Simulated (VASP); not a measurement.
OSZICAR of a VASP run on ZrS$_{2}$ (1T layered):

OSZICAR:
```
       N       E                     dE             d eps       ncg     rms          rms(c)
DAV:   1     0.177225037859E+03    0.17723E+03   -0.12206E+04  1600   0.139E+03
DAV:   2    -0.146555987826E+02   -0.19188E+03   -0.19008E+03  2152   0.315E+02
DAV:   3    -0.243216263589E+02   -0.96660E+01   -0.96528E+01  2824   0.679E+01
DAV:   4    -0.244962680742E+02   -0.17464E+00   -0.17461E+00  2224   0.836E+00
DAV:   5    -0.245025046780E+02   -0.62366E-02   -0.62365E-02  2568   0.112E+00    0.178E+01
DAV:   6    -0.226407405068E+02    0.18618E+01   -0.76404E+00  1920   0.158E+01    0.855E+00
DAV:   7    -0.225608320522E+02    0.79908E-01   -0.65143E-01  2496   0.484E+00    0.349E+00
DAV:   8    -0.225599027567E+02    0.92930E-03   -0.69250E-02  2232   0.182E+00    0.771E-01
DAV:   9    -0.225596159457E+02    0.28681E-03   -0.84493E-03  2200   0.685E-01    0.402E-01
DAV:  10    -0.225597727728E+02   -0.15683E-03   -0.18600E-03  2480   0.328E-01    0.173E-01
DAV:  11    -0.225597184539E+02    0.54319E-04   -0.21731E-04  2152   0.103E-01    0.442E-02
DAV:  12    -0.225597345905E+02   -0.16137E-04   -0.55804E-05  1976   0.482E-02    0.250E-02
DAV:  13    -0.225597327618E+02    0.18286E-05   -0.48559E-06  2248   0.123E-02    0.101E-02
DAV:  14    -0.225597328951E+02   -0.13326E-06   -0.10419E-06  2200   0.588E-03    0.189E-03
DAV:  15    -0.225597329370E+02   -0.41933E-07   -0.71461E-08  1264   0.172E-03
   1 F= -.22559733E+02 E0= -.22559733E+02  d E =0.000000E+00
```

**Question.** Which electronic solver shows in the log?

**Answer.** It is blocked Davidson (ALGO = Normal, or the opening steps of other solvers). The INCAR had ALGO = Normal.

**Question.** Can the final energy be trusted as converged?

**Answer.** Self-consistency was reached. It stopped with EDIFF = 1E-7, NELM = 100 (PBEsol GGA, plane waves, VASP's PBE PAW potentials (set 64)). Without a dispersion term in the relaxation, distances and binding between the weakly bound layers, chains or molecules are unreliable, and so is what depends on them.

The compound is ZrS2 in the 1T layered structure. It was relaxed first.
